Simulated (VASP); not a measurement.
# YbI2 (fluorite type) (Fm-3m) in VASP: a series of runs

Runs on YbI2 (fluorite type). Level: PBE. Tasks: single point, relaxation of cell and atoms.

Program: VASP 6.6.1. These are calculated values, not measurements. Logs are shortened: lines on timing, memory, paths and dates and some standing lists are left out, and cuts for length are marked.

**1. The cell of the first run**

The structure is cubic, space group Fm-3m (No. 225). The conventional cell has a = 7.796 Å, b = 7.796 Å, c = 7.796 Å, α = 90.00°, β = 90.00°, γ = 90.00°. Yb (site symmetry m-3m) has 8 I at 3.38 Å within 4.4 Å. I (site symmetry -43m) has 4 Yb at 3.38 Å and 6 I at 3.90 Å within 4.4 Å.

**2. Single point, PBE**

INCAR reads:

```
SYSTEM = YbI2
ALGO = Normal ; EDIFF = 1E-6
ENCUT = 520 ; GGA = PE
ISIF = 2 ; ISMEAR = -1
LASPH = .TRUE. ; LCHARG = .FALSE.
LREAL = .FALSE. ; LWAVE = .FALSE.
NBANDS = 26 ; NELM = 100
PREC = Accurate ; SIGMA = 0.05
```

KPOINTS reads:

```
k-points
0
G
  9 9 9
  0 0 0
```

POSCAR reads:

```
YbI2
1.0
    0.0000000000      3.8978810342      3.8978810342
    3.8978810342      0.0000000000      3.8978810342
    3.8978810342      3.8978810342      0.0000000000
Yb I
1 2
Direct
    0.0000000000      0.0000000000      0.0000000000
    0.2500000000      0.2500000000      0.2500000000
    0.7500000000      0.7500000000      0.7500000000
```

Potentials or basis: VASP PAW PBE potentials, release 64 (Yb, I).

The run is started by

```
$ cat potpaw_PBE.64/Yb/POTCAR potpaw_PBE.64/I/POTCAR > POTCAR
$ mpirun -np 1 vasp_std > vasp.out
```

OUTCAR:

```text
SYSTEM = YbI2
   EDIFF = 1E-6
   ENCUT = 520
   GGA = PE
   ISIF = 2
   ISMEAR = -1
   LASPH = .TRUE.
   LREAL = .FALSE.
   NELM = 100
   PREC = Accurate

 ion  position               nearest neighbor table
   1  0.000  0.000  0.000-   3 3.38   3 3.38   3 3.38   2 3.38   2 3.38   2 3.38   3 3.38   2 3.38

   2  0.250  0.250  0.250-   1 3.38   1 3.38   1 3.38   1 3.38
   3  0.750  0.750  0.750-   1 3.38   1 3.38   1 3.38   1 3.38

  LATTYP: Found a face centered cubic cell.
 ALAT       =     7.7957620684

  Lattice vectors:

 A1 = (   0.0000000000,   3.8978810342,   3.8978810342)
 A2 = (   3.8978810342,   0.0000000000,   3.8978810342)
 A3 = (   3.8978810342,   3.8978810342,   0.0000000000)

Analysis of symmetry for initial positions (statically):
=====================================================================
 Subroutine PRICEL returns:
 Original cell was already a primitive cell.

 Routine SETGRP: Setting up the symmetry group for a
 face centered cubic supercell.

 Subroutine GETGRP returns: Found 48 space group operations
 (whereof 48 operations were pure point group operations)
 out of a pool of 48 trial point group operations.

The static configuration has the point symmetry O_h .

Analysis of symmetry for dynamics (positions and initial velocities):
=====================================================================
 Subroutine PRICEL returns:
 Original cell was already a primitive cell.

 Routine SETGRP: Setting up the symmetry group for a
 face centered cubic supercell.

 Subroutine GETGRP returns: Found 48 space group operations
 (whereof 48 operations were pure point group operations)
 out of a pool of 48 trial point group operations.

The dynamic configuration has the point symmetry O_h .

 Subroutine INISYM returns: Found 48 space group operations
 (whereof 48 operations are pure point group operations),
 and found     1 'primitive' translations

----------------------------------------------------------------------------------------

                                     Primitive cell

  volume of cell :     118.4447

  direct lattice vectors                    reciprocal lattice vectors
     0.000000000  3.897881034  3.897881034    -0.128274823  0.128274823  0.128274823
     3.897881034  0.000000000  3.897881034     0.128274823 -0.128274823  0.128274823
     3.897881034  3.897881034  0.000000000     0.128274823  0.128274823 -0.128274823

  length of vectors
     5.512436223  5.512436223  5.512436223     0.222178511  0.222178511  0.222178511

  position of ions in fractional coordinates (direct lattice)
     0.000000000  0.000000000  0.000000000
     0.250000000  0.250000000  0.250000000
     0.750000000  0.750000000  0.750000000

  ion indices of the primitive-cell ions
   primitive index   ion index
                 1           1
                 2           2
                 3           3

----------------------------------------------------------------------------------------

 KPOINTS: k-points

Automatic generation of k-mesh.
 Grid dimensions read from file:
 generate k-points for:    9    9    9

 Generating k-lattice:

  Cartesian coordinates                     Fractional coordinates (reciprocal lattice)
    -0.014252758  0.014252758  0.014252758     0.111111111  0.000000000  0.000000000
     0.014252758 -0.014252758  0.014252758     0.000000000  0.111111111  0.000000000
     0.014252758  0.014252758 -0.014252758     0.000000000  0.000000000  0.111111111

  Length of vectors
     0.024686501  0.024686501  0.024686501

  Shift w.r.t. Gamma in fractional coordinates (k-lattice)
     0.000000000  0.000000000  0.000000000

 Subroutine IBZKPT returns following result:
 ===========================================

 Found     35 irreducible k-points:

 Following reciprocal coordinates:
            Coordinates               Weight
  0.000000  0.000000  0.000000      1.000000
  0.111111  0.000000  0.000000      8.000000
  0.222222  0.000000  0.000000      8.000000
  0.333333  0.000000  0.000000      8.000000
  0.444444  0.000000  0.000000      8.000000
  0.111111  0.111111  0.000000      6.000000
[... 16 lines left out ...]
 -0.333333  0.333333  0.000000     12.000000
  0.444444  0.444444  0.000000      6.000000
 [... further k-points ...]
   k-points           NKPTS =     35   k-points in BZ     NKDIM =     35   number of bands    NBANDS=     26
   number of dos      NEDOS =    301   number of ions     NIONS =      3
   total plane-waves  NPLWV =  74088
   dimension x,y,z NGX =    42 NGY =   42 NGZ =   42
   dimension x,y,z NGXF=    84 NGYF=   84 NGZF=   84
   ions per type =               1   2
   NGX,Y,Z   is equivalent  to a cutoff of  12.67, 12.67, 12.67 a.u.
   NGXF,Y,Z  is equivalent  to a cutoff of  25.33, 25.33, 25.33 a.u.
 SYSTEM =  YbI2
   PREC   = accura    normal or accurate (medium, high low for compatibility)
   ISTART =      0    job   : 0-new  1-cont  2-samecut
   ICHARG =      2    charge: 1-file 2-atom 10-const
   ISPIN  =      1    spin polarized calculation?
   LNONCOLLINEAR =      F non collinear calculations
   LSORBIT =      F    spin-orbit coupling
   LASPH  =      T    aspherical Exc in radial PAW
   ENCUT  =  520.0 eV  38.22 Ry    6.18 a.u.  10.25 10.25 10.25*2*pi/ulx,y,z
   NELM   =    100;   NELMIN=  2; NELMDL= -5     # of ELM steps
   EDIFF  = 0.1E-05   stopping-criterion for ELM
   LREAL  =      F    real-space projection
   EDIFFG = 0.1E-04   stopping-criterion for IOM
   NSW    =      0    number of steps for IOM
   IBRION =     -1    ionic relax: 0-MD 1-quasi-New 2-CG
   NFREE  =      0    steps in history (QN), initial steepest desc. (CG)
   ISIF   =      2    stress and relaxation
   ISYM   =      2    0-nonsym 1-usesym 2-fastsym
   POTIM  = 0.5000    time-step for ionic-motion
   TEBEG  =    0.0;   TEEND  =   0.0 temperature during run
   PSTRESS=    0.0 pullay stress
   NELECT =      38.0000    total number of electrons
   NUPDOWN=      -1.0000    fix difference up-down
   EMIN   =  10.00;   EMAX   =-10.00  energy-range for DOS
   EFERMI =   0.00;   METHOD = LEGACY
   ISMEAR =    -1;   SIGMA  =   0.05  broadening in eV -4-tet -1-fermi 0-gaus
   EFERMI_NEDOS =   21; number of points for ismear=-14 and -15
   IALGO  =     38    algorithm
   IMIX   =      4    mixing-type and parameters
     AMIX     =   0.40;   BMIX     =  1.00
     AMIX_MAG =   1.60;   BMIX_MAG =  1.00
  volume/ion in A,a.u.               =      39.48       266.43
  Fermi-wavevector in a.u.,A,eV,Ry     =   1.120721  2.117855 17.089125  1.256015
  Thomas-Fermi vector in A             =   2.257369
   LORBIT       =      0    0 simple, 1 ext, 2 COOP (PROOUT), +10 PAW based schemes
   GGA     = PE    functional components
   LHFCALC =     F    Hartree Fock is set to
   AEXX    =    0.0000 exact exchange contribution
   IVDW    =     0    specifies the selected vdW correction
   LEPSILON=     F    determine dielectric tensor
   LRPA    =     F    only Hartree local field effects (RPA)
 non-spin polarized calculation
  energy-cutoff  :      520.00
  volume of cell :      118.44
 maximum number of plane-waves:      3214
 NGX is ok and might be reduce to    42
   NGX = 21   NGY = 21   NGZ = 21

 number of electron      38.0000012 magnetization

 Free energy of the ion-electron system (eV)
  ---------------------------------------------------
  ext. energy  EPLUGINS =         0.00000000
  ---------------------------------------------------
  free energy    TOTEN  =       -10.58206234 eV

  energy without entropy =      -10.57950402  energy(sigma->0) =      -10.58078318

 E-fermi :   4.5627     XC(G=0):  -8.3340

 val. band max:        4.2283085000   @ k =  -0.4444   0.4444   0.0000
 cond. band min:       4.6279489140   @ k =   0.4444   0.4444   0.0000
 fundamental gap:      0.3996404140
 Fermi energy:         4.5627054248

 k-point     1 :       0.0000    0.0000    0.0000
  band No.  band energies     occupation
      1     -47.7997      2.00000
      2     -20.2957      2.00000
      3     -20.2957      2.00000
      4     -20.2957      2.00000
      5     -10.1153      2.00000
      6      -8.9529      2.00000
[... 18 lines left out ...]
     25       7.1307      0.00000
     26       9.0351      0.00000

 k-point     2 :       0.1111    0.0000    0.0000
  band No.  band energies     occupation
      1     -47.7997      2.00000
      2     -20.2967      2.00000
      3     -20.2958      2.00000
      4     -20.2958      2.00000
      5     -10.0766      2.00000
      6      -8.9911      2.00000
[... 18 lines left out ...]
     25       7.2337      0.00000
     26       9.0395      0.00000

 k-point     3 :       0.2222    0.0000    0.0000
  band No.  band energies     occupation
      1     -47.7996      2.00000
      2     -20.2994      2.00000
      3     -20.2961      2.00000
      4     -20.2961      2.00000
      5      -9.9679      2.00000
      6      -9.0964      2.00000
[... 18 lines left out ...]
     25       7.5774      0.00000
     26       9.0754      0.00000

 k-point     4 :       0.3333    0.0000    0.0000
  band No.  band energies     occupation
      1     -47.7996      2.00000
      2     -20.3023      2.00000
      3     -20.2965      2.00000
      4     -20.2965      2.00000
      5      -9.8088      2.00000
      6      -9.2479      2.00000
[... 18 lines left out ...]
     25       8.1090      0.00000
     26       9.0616      0.00000
[... 496 lines left out ...]
      1     -47.7996      2.00000
      2     -20.3037      2.00000
      3     -20.2997      2.00000
      4     -20.2977      2.00000
      5      -9.5815      2.00000
      6      -9.4040      2.00000
[... 18 lines left out ...]
     25       7.8536      0.00000
     26       8.8995      0.00000

 k-point    23 :      -0.3333    0.3333    0.0000
  band No.  band energies     occupation
      1     -47.7996      2.00000
      2     -20.3021      2.00000
      3     -20.3013      2.00000
      4     -20.2974      2.00000
      5      -9.5088      2.00000
      6      -9.4886      2.00000
[... 18 lines left out ...]
     25       7.9262      0.00000
     26       9.5721      0.00000

 k-point    24 :       0.4444    0.4444    0.0000
  band No.  band energies     occupation
      1     -47.7996      2.00000
      2     -20.3051      2.00000
      3     -20.2981      2.00000
      4     -20.2981      2.00000
      5      -9.6474      2.00000
      6      -9.3255      2.00000
[... 18 lines left out ...]
     25       7.7246      0.00000
     26       8.7536      0.00000

 [... further k-points ...]

------------------------ aborting loop because EDIFF is reached ----------------------------------------

  FORCE on cell =-STRESS in cart. coord.  units (eV):
  Direction    XX          YY          ZZ          XY          YZ          ZX
  --------------------------------------------------------------------------------------
  -------------------------------------------------------------------------------------
  Total       -0.0947612     -0.0947612     -0.0947612      0.0000000     -0.0000000     -0.0000000
  in kB       -1.2818153     -1.2818153     -1.2818153      0.0000000     -0.0000000     -0.0000000
  external PRESSURE =      -1.2818153 kB  Pullay stress =       0.0000000 kB

 VOLUME and BASIS-vectors are now :
 -----------------------------------------------------------------------------
  energy-cutoff  :      520.00
  volume of cell :      118.44
      direct lattice vectors                 reciprocal lattice vectors
     0.000000000  3.897881034  3.897881034    -0.128274823  0.128274823  0.128274823
     3.897881034  0.000000000  3.897881034     0.128274823 -0.128274823  0.128274823
     3.897881034  3.897881034  0.000000000     0.128274823  0.128274823 -0.128274823

 POSITION                                       TOTAL-FORCE (eV/Angst)
 -----------------------------------------------------------------------------------
      0.00000      0.00000      0.00000         0.000000      0.000000      0.000000
      1.94894      1.94894      1.94894         0.000000      0.000000      0.000000
      5.84682      5.84682      5.84682        -0.000000     -0.000000     -0.000000
 -----------------------------------------------------------------------------------
    total drift:                               -0.000000      0.000000      0.000000

  FREE ENERGIE OF THE ION-ELECTRON SYSTEM (eV)
  ---------------------------------------------------
  free  energy   TOTEN  =       -10.5820623413 eV

  energy  without entropy=      -10.5795040172  energy(sigma->0) =      -10.58078318
```

It took 8.7 min on 1 thread of Intel Xeon Platinum 8488C (Sapphire Rapids), shared host; peak memory 0.34 GiB.

Results:

* Free energy: -10.5821 eV
* Pressure: -0.1 GPa
* Band gap on the k mesh: 0.40 eV (least direct gap 0.41 eV)

Caveat: semilocal functionals underestimate gaps, and a narrow one can read as zero; spin-orbit coupling is left out, which moves the levels of the heavy elements; an odd mesh through Γ misses points on the zone boundary, where band edges can lie.

**3. Single point, PBE**

INCAR reads:

```
PREC = Accurate
ENCUT = 520
EDIFF = 1E-6
ISMEAR = -1
SIGMA = 0.05
LREAL = F
LASPH = T
NELM = 100
ALGO = Normal
ISIF = 2
LWAVE = F
LCHARG = T
GGA = PE
LELF = T
LVHAR = T
NBANDS = 26
```

KPOINTS reads:

```
regular mesh
0
Gamma
  9 9 9
```

POSCAR is that of step 2.

Potentials or basis: VASP PAW PBE potentials, release 64 (Yb, I).

The run is started by

```
$ cat potpaw_PBE.64/Yb/POTCAR potpaw_PBE.64/I/POTCAR > POTCAR
$ mpirun -np 1 vasp_std > vasp.out
```

It took 8.4 min on 1 thread of Intel Xeon Platinum 8488C (Sapphire Rapids), shared host; peak memory 0.33 GiB.

Results (log left out):

```yaml
Free_energy: -10.5821 eV
Pressure: -0.1 GPa
Band_gap_on_the_k_mesh: 0.40 eV (least direct gap 0.41 eV)
```

Levels at points of the mesh, in eV from the valence-band top:
```tsv
k point	band 15	band 16	band 17	band 18	band 19	band 20	band 21	band 22	band 23	band 24
(0.00, 0.00, 0.00)	-0.08	-0.06	-0.04	-0.04	-0.04	0.66	1.60	1.60	2.90	2.90
```

Caveat: semilocal functionals underestimate gaps, and a narrow one can read as zero; spin-orbit coupling is left out, which moves the levels of the heavy elements; an odd mesh through Γ misses points on the zone boundary, where band edges can lie. Spin polarisation is off, so any magnetic state and its effect on volume and gap are missing.

**4. Relaxation of cell and atoms, PBE**

This run uses another cell than the first one, of 28.80 Å³/atom.

INCAR reads:

```
SYSTEM = YbI2
PREC = Accurate ; ENCUT = 600
EDIFF = 1E-7 ; ISMEAR = -1
SIGMA = 0.05 ; LREAL = .False.
LASPH = .True. ; NELM = 100
ALGO = Normal ; ISIF = 3
LWAVE = .False. ; LCHARG = .False.
GGA = PE ; IBRION = 2
NSW = 100 ; EDIFFG = -0.005
```

KPOINTS reads:

```
regular mesh
0
Gamma
  9 9 9
  0 0 0
```

POSCAR reads:

```
YbI2
1.0
    0.0000000000      3.5089943919      3.5089943919
    3.5089943919      0.0000000000      3.5089943919
    3.5089943919      3.5089943919      0.0000000000
Yb I
1 2
Direct
    0.0000000000      0.0000000000      0.0000000000
    0.2500000000      0.2500000000      0.2500000000
    0.7500000000      0.7500000000      0.7500000000
```

The run is started by

```
$ cat potpaw_PBE.64/Yb/POTCAR potpaw_PBE.64/I/POTCAR > POTCAR
$ mpirun -np 1 vasp_std > vasp.out
```

Run time: 16 min. Hardware: 1 thread of Intel Xeon Platinum 8488C (Sapphire Rapids), shared host; peak memory 0.31 GiB.

Results (log left out):

| Property | Result |
| --- | --- |
| Free energy | -10.5756 eV |
| Relaxed volume | 39.26 Å³/atom |
| Relaxed cell | a = 5.502 Å, b = 5.502 Å, c = 5.502 Å, α = 60.00°, β = 60.00°, γ = 60.00° |
| Space group after relaxing (to 0.1 Å) | Fm-3m (No. 225) |
| Energy gained by relaxing | 385.8 meV/atom |
| Ionic steps | 7 |
| Pressure after relaxing | 0.0 GPa |
| Band gap on the k mesh | 0.39 eV (least direct gap 0.39 eV) |

Step by step:
| step | energy change (eV) | largest force (eV/Å) | pressure (GPa) | volume (Å³) |
| --- | --- | --- | --- | --- |
| 1 | 0.0000 | 0.0000 | 15.55 | 86.41 |
| 2 | -1.1136 | 0.0000 | -1.53 | 126.30 |
| 3 | -1.1570 | 0.0000 | 0.21 | 116.92 |
| 4 | -1.1574 | 0.0000 | -0.04 | 117.94 |
| 5 | -1.1574 | 0.0000 | 0.02 | 117.78 |
| 6 | -1.1574 | 0.0000 | -0.03 | 117.80 |
| 7 | -1.1574 | 0.0000 | -0.01 | 117.79 |

Final structure:
```xyz
3
Lattice="0.0000 3.8907 3.8907 3.8907 0.0000 3.8907 3.8907 3.8907 0.0000" Properties=species:S:1:pos:R:3 pbc="T T T"
Yb    0.0000    3.8907    3.8907
I     1.9453    1.9453    1.9453
I     5.8360    5.8360    5.8360
```

Levels at points of the mesh, in eV from the valence-band top:
| k point | band 16 | band 17 | band 18 | band 19 | band 20 | band 21 | band 22 | band 23 |
| --- | --- | --- | --- | --- | --- | --- | --- | --- |
| (0.00, 0.00, 0.00) | -0.06 | -0.04 | -0.04 | -0.04 | 0.67 | 1.58 | 1.58 | 2.89 |

Caveat: the volume moved by over 15 % at a fixed basis, so the end points are rough; semilocal functionals underestimate gaps, and a narrow one can read as zero; spin-orbit coupling is left out, which moves the levels of the heavy elements; an odd mesh through Γ misses points on the zone boundary, where band edges can lie.
